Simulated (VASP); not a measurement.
# MnCuO2 (Crednerite): structure and properties in VASP, part 8 of 10

How well does PBEsol + U reproduce what experiment finds for MnCuO2 (Crednerite)? The cell is relaxed first, and properties follow on it. The start is a cell from a database of measured crystal structures.

VASP 6.6.1; PBEsol, DFT+U (Cu d 5 eV, Mn d 4 eV), spin-polarised from a ferromagnetic start; plane waves and PAW (Mn_pv, Cu, O).

Still holding for the runs below: The cell holds one magnetic atom, so no antiferromagnetic order fits into it.

So far, gap on the k-mesh (eV): step 2 (relaxing cell and atoms (PBEsol + U)) 0.405; step 3 (second relaxation) 0.405; step 4 (single point with fields (PBEsol + U)) 0.405; step 6 (total and projected DOS (PBEsol + U)) 0.361.

The database entry behind the starting cell differs from later determinations by our own check (a about 1 % short, old inner coordinates), so it need not match the best structure at ambient conditions.

## (8) Volume scan with PBEsol + U, volume scale 0.94

An equation of state needs energies on both sides of the minimum, all on one mesh and cutoff.

Input file INCAR:

```
SYSTEM = MnCuO2
PREC = Accurate
ENCUT = 520
EDIFF = 1E-06
NELM = 100
ISMEAR = 0
SIGMA = 0.05
LREAL = .FALSE.
ALGO = Normal
GGA = PS
NBANDS = 26
ISPIN = 2
MAGMOM = 3.909 -0.005 -0.017 -0.017
LDAU = .TRUE.
LDAUTYPE = 2
LDAUL = 2 2 -1
LDAUU = 4 5 0
LDAUJ = 0 0 0
LDAUPRINT = 1
LASPH = .TRUE.
LMAXMIX = 4
LORBIT = 11
LWAVE = .FALSE.
LCHARG = .FALSE.
KPAR = 4
ISIF = 2
```

Input file POSCAR:

```
MnCuO2
1.0
    2.7356481170     -1.4285584690      0.0293651648
    2.7356481170      1.4285584690      0.0293651648
   -1.4145088079      0.0000000000      5.5256928118
Mn Cu O
1 1 2
Direct
    0.0000000000      0.0000000000      0.0000000000
    0.5000000000      0.5000000000      0.5000000000
    0.4021530575      0.4021530575      0.1806834249
    0.5978469425      0.5978469425      0.8193165751
```

Input file KPOINTS:

```
Automatic mesh
0
Gamma
9 9 4
0 0 0
```

The projector-augmented-wave data sets are Mn_pv, Cu and O (PBE family, release 64).

Run with:

```bash
$ mpirun -np 4 vasp_std
```

Log:

```text
[... set-up lines as in an earlier step ...]
 entering main loop
       N       E                     dE             d eps       ncg     rms          rms(c)
DAV:   1     0.367172211363E+03    0.36717E+03   -0.18901E+04 10488   0.192E+03
DAV:   2     0.882114666834E+01   -0.35835E+03   -0.33526E+03 10218   0.446E+02
DAV:   3    -0.284682041353E+02   -0.37289E+02   -0.36242E+02 11402   0.156E+02
DAV:   4    -0.296047827611E+02   -0.11366E+01   -0.11326E+01 11820   0.279E+01
DAV:   5    -0.296347902335E+02   -0.30007E-01   -0.29989E-01 12088   0.487E+00    0.252E+01
DAV:   6    -0.255976544265E+02    0.40371E+01   -0.29423E+01 14534   0.831E+01    0.207E+01
DAV:   7    -0.256468983655E+02   -0.49244E-01   -0.39919E+00 11986   0.397E+01    0.127E+01
DAV:   8    -0.256976851020E+02   -0.50787E-01   -0.63685E-01 11394   0.567E+00    0.727E+00
DAV:   9    -0.256670437347E+02    0.30641E-01   -0.80315E-02 15004   0.671E+00    0.139E+00
DAV:  10    -0.256690302109E+02   -0.19865E-02   -0.23631E-02 12152   0.224E+00    0.242E-01
DAV:  11    -0.256693005994E+02   -0.27039E-03   -0.15725E-03 13842   0.893E-01    0.132E-01
DAV:  12    -0.256693523761E+02   -0.51777E-04   -0.31217E-04 14134   0.244E-01    0.548E-02
DAV:  13    -0.256693670163E+02   -0.14640E-04   -0.64783E-05 14574   0.151E-01    0.231E-02
DAV:  14    -0.256693664177E+02    0.59855E-06   -0.13632E-05 14202   0.820E-02    0.638E-03
DAV:  15    -0.256693665124E+02   -0.94719E-07   -0.10616E-06  7256   0.182E-02
   1 F= -.25669367E+02 E0= -.25669367E+02  d E =-.781205E-13  mag=     4.0000
```

Elapsed: 30 s, on 4 MPI ranks of AMD EPYC 9R45, shared host; peak memory 1.1 GiB.

OUTCAR, selected parts (step 8):

```text
   ENCUT  =  520.0 eV  38.22 Ry    6.18 a.u.   5.74  5.74 10.61*2*pi/ulx,y,z

   NELECT =      36.0000    total number of electrons

atom =   1  type =  1  l = 2

 onsite density matrix

spin component  1

  0.7977  0.2156  0.0000  0.0000  0.0000
  0.2156  0.6572  0.0000  0.0000  0.0000
  0.0000  0.0000  0.9567 -0.0055  0.0014
  0.0000  0.0000 -0.0055  0.9709  0.0119
  0.0000  0.0000  0.0014  0.0119  0.9746

spin component  2

  0.1317 -0.1069  0.0000  0.0000  0.0000
 -0.1069  0.1924  0.0000  0.0000  0.0000
  0.0000  0.0000  0.0456 -0.0043  0.0072
  0.0000  0.0000 -0.0043  0.1010  0.0395
  0.0000  0.0000  0.0072  0.0395  0.0999

 occupancies and eigenvectors

  o =  0.0420  v =  0.0000  0.0000  0.0000  0.0000  0.0000  0.0000  0.0000  0.9178  0.2654 -0.2952      0.0000  0.0000  0.0000  0.0000  0.0000  0.0000  0.0000  0.0000  0.0000  0.0000
  o =  0.0509  v =  0.0000  0.0000  0.0000  0.0000  0.0000 -0.7978 -0.6029  0.0000  0.0000  0.0000      0.0000  0.0000  0.0000  0.0000  0.0000  0.0000  0.0000  0.0000  0.0000  0.0000
  o =  0.0644  v =  0.0000  0.0000  0.0000  0.0000  0.0000  0.0000  0.0000 -0.3965  0.6518 -0.6465      0.0000  0.0000  0.0000  0.0000  0.0000  0.0000  0.0000  0.0000  0.0000  0.0000
  o =  0.1400  v =  0.0000  0.0000  0.0000  0.0000  0.0000  0.0000  0.0000  0.0208  0.7104  0.7035      0.0000  0.0000  0.0000  0.0000  0.0000  0.0000  0.0000  0.0000  0.0000  0.0000
  o =  0.2733  v =  0.0000  0.0000  0.0000  0.0000  0.0000 -0.6029  0.7978  0.0000  0.0000  0.0000      0.0000  0.0000  0.0000  0.0000  0.0000  0.0000  0.0000  0.0000  0.0000  0.0000
  o =  0.5007  v =  0.5875 -0.8093  0.0000  0.0000  0.0000  0.0000  0.0000  0.0000  0.0000  0.0000      0.0000  0.0000  0.0000  0.0000  0.0000  0.0000  0.0000  0.0000  0.0000  0.0000
  o =  0.9531  v =  0.0000  0.0000  0.8281  0.4651 -0.3129  0.0000  0.0000  0.0000  0.0000  0.0000      0.0000  0.0000  0.0000  0.0000  0.0000  0.0000  0.0000  0.0000  0.0000  0.0000
  o =  0.9543  v = -0.8093 -0.5875  0.0000  0.0000  0.0000  0.0000  0.0000  0.0000  0.0000  0.0000      0.0000  0.0000  0.0000  0.0000  0.0000  0.0000  0.0000  0.0000  0.0000  0.0000
  o =  0.9641  v =  0.0000  0.0000 -0.5534  0.5888 -0.5892  0.0000  0.0000  0.0000  0.0000  0.0000      0.0000  0.0000  0.0000  0.0000  0.0000  0.0000  0.0000  0.0000  0.0000  0.0000
  o =  0.9850  v =  0.0000  0.0000 -0.0898  0.6611  0.7449  0.0000  0.0000  0.0000  0.0000  0.0000      0.0000  0.0000  0.0000  0.0000  0.0000  0.0000  0.0000  0.0000  0.0000  0.0000

atom =   2  type =  2  l = 2

 onsite density matrix

spin component  1

  0.9518 -0.0019  0.0000  0.0000  0.0000
 -0.0019  0.9571  0.0000  0.0000  0.0000
  0.0000  0.0000  0.8737 -0.0046 -0.0019
  0.0000  0.0000 -0.0046  0.9673  0.0008
  0.0000  0.0000 -0.0019  0.0008  0.9514

spin component  2

  0.9522  0.0008  0.0000  0.0000  0.0000
  0.0008  0.9697  0.0000  0.0000  0.0000
  0.0000  0.0000  0.8703 -0.0078 -0.0010
  0.0000  0.0000 -0.0078  0.9699  0.0009
  0.0000  0.0000 -0.0010  0.0009  0.9520

 occupancies and eigenvectors

  o =  0.8697  v =  0.0000  0.0000  0.0000  0.0000  0.0000  0.0000  0.0000  0.9970  0.0773  0.0109      0.0000  0.0000  0.0000  0.0000  0.0000  0.0000  0.0000  0.0000  0.0000  0.0000
  o =  0.8734  v =  0.0000  0.0000  0.9985  0.0486  0.0240  0.0000  0.0000  0.0000  0.0000  0.0000      0.0000  0.0000  0.0000  0.0000  0.0000  0.0000  0.0000  0.0000  0.0000  0.0000
  o =  0.9512  v = -0.9530 -0.3030  0.0000  0.0000  0.0000  0.0000  0.0000  0.0000  0.0000  0.0000      0.0000  0.0000  0.0000  0.0000  0.0000  0.0000  0.0000  0.0000  0.0000  0.0000
  o =  0.9514  v =  0.0000  0.0000  0.0212  0.0584 -0.9981  0.0000  0.0000  0.0000  0.0000  0.0000      0.0000  0.0000  0.0000  0.0000  0.0000  0.0000  0.0000  0.0000  0.0000  0.0000
  o =  0.9520  v =  0.0000  0.0000  0.0000  0.0000  0.0000  0.0000  0.0000  0.0070  0.0508 -0.9987      0.0000  0.0000  0.0000  0.0000  0.0000  0.0000  0.0000  0.0000  0.0000  0.0000
  o =  0.9521  v =  0.0000  0.0000  0.0000  0.0000  0.0000 -0.9991  0.0434  0.0000  0.0000  0.0000      0.0000  0.0000  0.0000  0.0000  0.0000  0.0000  0.0000  0.0000  0.0000  0.0000
  o =  0.9577  v = -0.3030  0.9530  0.0000  0.0000  0.0000  0.0000  0.0000  0.0000  0.0000  0.0000      0.0000  0.0000  0.0000  0.0000  0.0000  0.0000  0.0000  0.0000  0.0000  0.0000
  o =  0.9675  v =  0.0000  0.0000 -0.0499  0.9971  0.0573  0.0000  0.0000  0.0000  0.0000  0.0000      0.0000  0.0000  0.0000  0.0000  0.0000  0.0000  0.0000  0.0000  0.0000  0.0000
  o =  0.9698  v =  0.0000  0.0000  0.0000  0.0000  0.0000  0.0434  0.9991  0.0000  0.0000  0.0000      0.0000  0.0000  0.0000  0.0000  0.0000  0.0000  0.0000  0.0000  0.0000  0.0000
  o =  0.9705  v =  0.0000  0.0000  0.0000  0.0000  0.0000  0.0000  0.0000 -0.0777  0.9957  0.0501      0.0000  0.0000  0.0000  0.0000  0.0000  0.0000  0.0000  0.0000  0.0000  0.0000

 E-fermi :   5.9407

 spin component 1
 k-point     1 :       0.0000    0.0000    0.0000
  band No.  band energies     occupation
    ...
     16       2.6349      1.00000
     17       2.7414      1.00000
     18       2.7901      1.00000
     19       2.8390      1.00000
     20       5.7163      1.00000
     21       7.5699      0.00000
     22       7.9878      0.00000
     23      11.8567      0.00000
     24      13.9831      0.00000
     25      18.7095      0.00000
    ...

 k-point     2 :       0.1111    0.0000    0.0000
  band No.  band energies     occupation
    ...
     16       2.5891      1.00000
     17       2.6591      1.00000
     18       2.8180      1.00000
     19       3.1863      1.00000
     20       5.5263      1.00000
     21       7.2469      0.00000
     22       8.2506      0.00000
     23      12.3902      0.00000
     24      14.1867      0.00000
     25      18.9455      0.00000
    ...

  Total        1.9730661      2.8530724      4.1021500      0.0000000      0.0000000     -0.3767811
  in kB       72.9937186    105.5496145    151.7593301      0.0000000      0.0000000    -13.9390435
  external PRESSURE =     110.1008877 kB  Pullay stress =       0.0000000 kB

 POSITION                                       TOTAL-FORCE (eV/Angst)
 -----------------------------------------------------------------------------------
      0.00000      0.00000      0.00000         0.000000      0.000000      0.000000
      2.02839      0.00000      2.79221        -0.000000      0.000000      0.000000
      1.94472      0.00000      1.02202        -0.250442      0.000000      0.076160
      2.11207      0.00000      4.56240         0.250442      0.000000     -0.076160
 -----------------------------------------------------------------------------------
    total drift:                                0.000000     -0.000000      0.000000

  FREE ENERGIE OF THE ION-ELECTRON SYSTEM (eV)
  ---------------------------------------------------
  free  energy   TOTEN  =       -25.6693665124 eV

  energy  without entropy=      -25.6693665124  energy(sigma->0) =      -25.66936651

 magnetization (x)
# of ion       s       p       d       tot
------------------------------------------
    1        0.036   0.034   3.781   3.850
    2        0.013   0.009  -0.013   0.010
    3        0.006   0.000   0.000   0.006
    4        0.006   0.000   0.000   0.006
--------------------------------------------------
tot          0.062   0.043   3.768   3.873

[... 2 parts as in an earlier step ...]

[... 19 further parts left out ...]
```

The scan keeps the cell's shape and the fractional positions fixed.

Numbers from this step:

```
free energy (TOTEN)            : -25.67 eV
Fermi energy                   : 5.941 eV
pressure                       : 11.01 GPa
conduction bottom at k         : -0.2222, 0.1111, 0.5
least direct gap at k          : 0.4444, 0.1111, 0.5
gap on the k-mesh              : 0.4921 eV
least direct gap on the k-mesh : 1.326 eV
```

Spin moment in the PAW sphere by atom:

```csv
atom,spin moment in the PAW sphere (μB)
Mn1,3.85
Cu2,0.01
O3,0.01
O4,0.01
```

Force by atom:

```csv
atom,x (eV/Å),y (eV/Å),z (eV/Å),size
Mn1,0.000,0.000,0.000,0.000
Cu2,0.000,0.000,0.000,0.000
O3,-0.250,0.000,0.076,0.262
O4,0.250,0.000,-0.076,0.262
```

The pressure here is 11.01 GPa.

## (9) Volume scan with PBEsol + U, volume scale 0.96

INCAR is that of step 8.

Input file POSCAR:

```
MnCuO2
1.0
    2.7549138794     -1.4386190713      0.0295719686
    2.7549138794      1.4386190713      0.0295719686
   -1.4244704657      0.0000000000      5.5646074236
Mn Cu O
1 1 2
Direct
    0.0000000000      0.0000000000      0.0000000000
    0.5000000000      0.5000000000      0.5000000000
    0.4021530575      0.4021530575      0.1806834249
    0.5978469425      0.5978469425      0.8193165751
```

KPOINTS is that of step 8.

Run with:

```bash
$ mpirun -np 4 vasp_std
```

Log:

```text
[... set-up lines as in an earlier step ...]
 entering main loop
       N       E                     dE             d eps       ncg     rms          rms(c)
DAV:   1     0.365654328290E+03    0.36565E+03   -0.18977E+04 10504   0.190E+03
DAV:   2     0.833599530672E+01   -0.35732E+03   -0.33470E+03 10252   0.444E+02
DAV:   3    -0.285497693958E+02   -0.36886E+02   -0.35856E+02 11588   0.155E+02
DAV:   4    -0.296619278909E+02   -0.11122E+01   -0.11082E+01 11750   0.276E+01
DAV:   5    -0.296922186597E+02   -0.30291E-01   -0.30273E-01 12084   0.490E+00    0.243E+01
DAV:   6    -0.256885302969E+02    0.40037E+01   -0.30063E+01 14582   0.824E+01    0.205E+01
DAV:   7    -0.257021619197E+02   -0.13632E-01   -0.40035E+00 11992   0.392E+01    0.123E+01
DAV:   8    -0.257497046479E+02   -0.47543E-01   -0.65267E-01 11590   0.600E+00    0.716E+00
DAV:   9    -0.257197516688E+02    0.29953E-01   -0.83828E-02 15252   0.715E+00    0.137E+00
DAV:  10    -0.257217072071E+02   -0.19555E-02   -0.25339E-02 12278   0.261E+00    0.247E-01
DAV:  11    -0.257220514447E+02   -0.34424E-03   -0.15752E-03 14208   0.628E-01    0.124E-01
DAV:  12    -0.257221106543E+02   -0.59210E-04   -0.23828E-04 12812   0.167E-01    0.551E-02
DAV:  13    -0.257221287107E+02   -0.18056E-04   -0.50208E-05 14060   0.923E-02    0.227E-02
DAV:  14    -0.257221287133E+02   -0.26121E-08   -0.11379E-05 12232   0.560E-02    0.832E-03
DAV:  15    -0.257221288084E+02   -0.95056E-07   -0.11358E-06  7092   0.230E-02
   1 F= -.25722129E+02 E0= -.25722129E+02  d E =-.284419E-12  mag=     4.0000
```

Run time: 31 s. Hardware: 4 MPI ranks; peak memory 1.2 GiB; 2 min of CPU time.

OUTCAR, selected parts (step 9):

```text
   ENCUT  =  520.0 eV  38.22 Ry    6.18 a.u.   5.78  5.78 10.68*2*pi/ulx,y,z

   NELECT =      36.0000    total number of electrons

atom =   1  type =  1  l = 2

 onsite density matrix

spin component  1

  0.7990  0.2135  0.0000  0.0000  0.0000
  0.2135  0.6595  0.0000  0.0000  0.0000
  0.0000  0.0000  0.9562 -0.0053  0.0013
  0.0000  0.0000 -0.0053  0.9693  0.0111
  0.0000  0.0000  0.0013  0.0111  0.9731

spin component  2

  0.1273 -0.1040  0.0000  0.0000  0.0000
 -0.1040  0.1866  0.0000  0.0000  0.0000
  0.0000  0.0000  0.0437 -0.0042  0.0068
  0.0000  0.0000 -0.0042  0.0972  0.0384
  0.0000  0.0000  0.0068  0.0384  0.0962

 occupancies and eigenvectors

  o =  0.0403  v =  0.0000  0.0000  0.0000  0.0000  0.0000  0.0000  0.0000  0.9179  0.2662 -0.2942      0.0000  0.0000  0.0000  0.0000  0.0000  0.0000  0.0000  0.0000  0.0000  0.0000
  o =  0.0488  v =  0.0000  0.0000  0.0000  0.0000  0.0000 -0.7982 -0.6024  0.0000  0.0000  0.0000      0.0000  0.0000  0.0000  0.0000  0.0000  0.0000  0.0000  0.0000  0.0000  0.0000
  o =  0.0617  v =  0.0000  0.0000  0.0000  0.0000  0.0000  0.0000  0.0000 -0.3962  0.6517 -0.6467      0.0000  0.0000  0.0000  0.0000  0.0000  0.0000  0.0000  0.0000  0.0000  0.0000
  o =  0.1351  v =  0.0000  0.0000  0.0000  0.0000  0.0000  0.0000  0.0000  0.0196  0.7102  0.7037      0.0000  0.0000  0.0000  0.0000  0.0000  0.0000  0.0000  0.0000  0.0000  0.0000
  o =  0.2651  v =  0.0000  0.0000  0.0000  0.0000  0.0000 -0.6024  0.7982  0.0000  0.0000  0.0000      0.0000  0.0000  0.0000  0.0000  0.0000  0.0000  0.0000  0.0000  0.0000  0.0000
  o =  0.5046  v =  0.5871 -0.8095  0.0000  0.0000  0.0000  0.0000  0.0000  0.0000  0.0000  0.0000      0.0000  0.0000  0.0000  0.0000  0.0000  0.0000  0.0000  0.0000  0.0000  0.0000
  o =  0.9527  v =  0.0000  0.0000  0.8265  0.4706 -0.3089  0.0000  0.0000  0.0000  0.0000  0.0000      0.0000  0.0000  0.0000  0.0000  0.0000  0.0000  0.0000  0.0000  0.0000  0.0000
  o =  0.9538  v = -0.8095 -0.5871  0.0000  0.0000  0.0000  0.0000  0.0000  0.0000  0.0000  0.0000      0.0000  0.0000  0.0000  0.0000  0.0000  0.0000  0.0000  0.0000  0.0000  0.0000
  o =  0.9632  v =  0.0000  0.0000 -0.5552  0.5906 -0.5856  0.0000  0.0000  0.0000  0.0000  0.0000      0.0000  0.0000  0.0000  0.0000  0.0000  0.0000  0.0000  0.0000  0.0000  0.0000
  o =  0.9827  v =  0.0000  0.0000 -0.0932  0.6555  0.7494  0.0000  0.0000  0.0000  0.0000  0.0000      0.0000  0.0000  0.0000  0.0000  0.0000  0.0000  0.0000  0.0000  0.0000  0.0000

atom =   2  type =  2  l = 2

 onsite density matrix

spin component  1

  0.9519 -0.0019  0.0000  0.0000  0.0000
 -0.0019  0.9558  0.0000  0.0000  0.0000
  0.0000  0.0000  0.8725 -0.0050 -0.0020
  0.0000  0.0000 -0.0050  0.9659  0.0007
  0.0000  0.0000 -0.0020  0.0007  0.9515

spin component  2

  0.9524  0.0008  0.0000  0.0000  0.0000
  0.0008  0.9694  0.0000  0.0000  0.0000
  0.0000  0.0000  0.8703 -0.0077 -0.0010
  0.0000  0.0000 -0.0077  0.9696  0.0008
  0.0000  0.0000 -0.0010  0.0008  0.9521

 occupancies and eigenvectors

  o =  0.8697  v =  0.0000  0.0000  0.0000  0.0000  0.0000  0.0000  0.0000  0.9970  0.0768  0.0118      0.0000  0.0000  0.0000  0.0000  0.0000  0.0000  0.0000  0.0000  0.0000  0.0000
  o =  0.8722  v =  0.0000  0.0000  0.9983  0.0526  0.0249  0.0000  0.0000  0.0000  0.0000  0.0000      0.0000  0.0000  0.0000  0.0000  0.0000  0.0000  0.0000  0.0000  0.0000  0.0000
  o =  0.9511  v = -0.9255 -0.3788  0.0000  0.0000  0.0000  0.0000  0.0000  0.0000  0.0000  0.0000      0.0000  0.0000  0.0000  0.0000  0.0000  0.0000  0.0000  0.0000  0.0000  0.0000
  o =  0.9515  v =  0.0000  0.0000  0.0218  0.0579 -0.9981  0.0000  0.0000  0.0000  0.0000  0.0000      0.0000  0.0000  0.0000  0.0000  0.0000  0.0000  0.0000  0.0000  0.0000  0.0000
  o =  0.9521  v =  0.0000  0.0000  0.0000  0.0000  0.0000  0.0000  0.0000  0.0080  0.0491 -0.9988      0.0000  0.0000  0.0000  0.0000  0.0000  0.0000  0.0000  0.0000  0.0000  0.0000
  o =  0.9523  v =  0.0000  0.0000  0.0000  0.0000  0.0000 -0.9990  0.0443  0.0000  0.0000  0.0000      0.0000  0.0000  0.0000  0.0000  0.0000  0.0000  0.0000  0.0000  0.0000  0.0000
  o =  0.9566  v = -0.3788  0.9255  0.0000  0.0000  0.0000  0.0000  0.0000  0.0000  0.0000  0.0000      0.0000  0.0000  0.0000  0.0000  0.0000  0.0000  0.0000  0.0000  0.0000  0.0000
  o =  0.9662  v =  0.0000  0.0000 -0.0539  0.9969  0.0567  0.0000  0.0000  0.0000  0.0000  0.0000      0.0000  0.0000  0.0000  0.0000  0.0000  0.0000  0.0000  0.0000  0.0000  0.0000
  o =  0.9694  v =  0.0000  0.0000  0.0000  0.0000  0.0000  0.0443  0.9990  0.0000  0.0000  0.0000      0.0000  0.0000  0.0000  0.0000  0.0000  0.0000  0.0000  0.0000  0.0000  0.0000
  o =  0.9702  v =  0.0000  0.0000  0.0000  0.0000  0.0000  0.0000  0.0000 -0.0773  0.9958  0.0483      0.0000  0.0000  0.0000  0.0000  0.0000  0.0000  0.0000  0.0000  0.0000  0.0000

 E-fermi :   5.6406

 spin component 1
 k-point     1 :       0.0000    0.0000    0.0000
  band No.  band energies     occupation
    ...
     16       2.4454      1.00000
     17       2.5482      1.00000
     18       2.6128      1.00000
     19       2.6724      1.00000
     20       5.4234      1.00000
     21       7.2267      0.00000
     22       7.6446      0.00000
     23      11.5550      0.00000
     24      13.5644      0.00000
     25      18.3640      0.00000
    ...

 k-point     2 :       0.1111    0.0000    0.0000
  band No.  band energies     occupation
    ...
     16       2.4013      1.00000
     17       2.4688      1.00000
     18       2.6239      1.00000
     19       2.9903      1.00000
     20       5.2384      1.00000
     21       6.9096      0.00000
     22       7.9149      0.00000
     23      12.0783      0.00000
     24      13.7646      0.00000
     25      18.5993      0.00000
    ...

  Total        1.2498547      1.8154382      2.6299167      0.0000000      0.0000000     -0.2416268
  in kB       45.2751610     65.7630505     95.2669980      0.0000000      0.0000000     -8.7527705
  external PRESSURE =      68.7684032 kB  Pullay stress =       0.0000000 kB

 POSITION                                       TOTAL-FORCE (eV/Angst)
 -----------------------------------------------------------------------------------
      0.00000      0.00000      0.00000        -0.000000      0.000000      0.000000
      2.04268      0.00000      2.81188        -0.000000      0.000000      0.000000
      1.95842      0.00000      1.02922        -0.159444      0.000000      0.045589
      2.12694      0.00000      4.59453         0.159444      0.000000     -0.045589
 -----------------------------------------------------------------------------------
    total drift:                                0.000000     -0.000000      0.000000

  FREE ENERGIE OF THE ION-ELECTRON SYSTEM (eV)
  ---------------------------------------------------
  free  energy   TOTEN  =       -25.7221288084 eV

  energy  without entropy=      -25.7221288084  energy(sigma->0) =      -25.72212881

 magnetization (x)
# of ion       s       p       d       tot
------------------------------------------
    1        0.035   0.033   3.801   3.869
    2        0.013   0.008  -0.016   0.005
    3        0.006  -0.007   0.000  -0.001
    4        0.006  -0.007   0.000  -0.001
--------------------------------------------------
tot          0.060   0.027   3.784   3.872

[... 3 parts as in an earlier step ...]

[... 18 further parts left out ...]
```

This step gave:

```yaml
free_energy_toten: -25.72 eV
fermi_energy: 5.641 eV
pressure: 6.877 GPa
least_direct_gap_at_k: -0.3333, 0.3333, 0
gap_on_the_k_mesh: 0.4630 eV
least_direct_gap_on_the_k_mesh: 1.248 eV
```

Force by atom:

```csv
atom,x (eV/Å),y (eV/Å),z (eV/Å),size
Mn1,0.000,0.000,0.000,0.000
Cu2,0.000,0.000,0.000,0.000
O3,-0.159,0.000,0.046,0.166
O4,0.159,0.000,-0.046,0.166
```

The pressure falls from 11.01 to 6.88 GPa.

The run ends at a pressure of 6.88 GPa, with forces up to 0.17 eV/Å.

[end of part 8 of 10]

[Lines on the potential files, build, host, timing and source positions are cut from VASP's logs without a mark.]

[Logs are printed without paths, hosts, clocks, repeated set-up lines and the standing remarks that a program may print on its own settings, such as how far it seeks lower states.]

[Hosts, paths, dates, database ids (printed as entryN), source tags and the programs' standing remarks are cut or masked in the printed files.]

[A measured line is paired with the nearest computed mode of its activity, which favours agreement.]

[In band tables of VASP the shares of atoms and orbitals are scaled to a sum of 1 inside the atoms' spheres.]
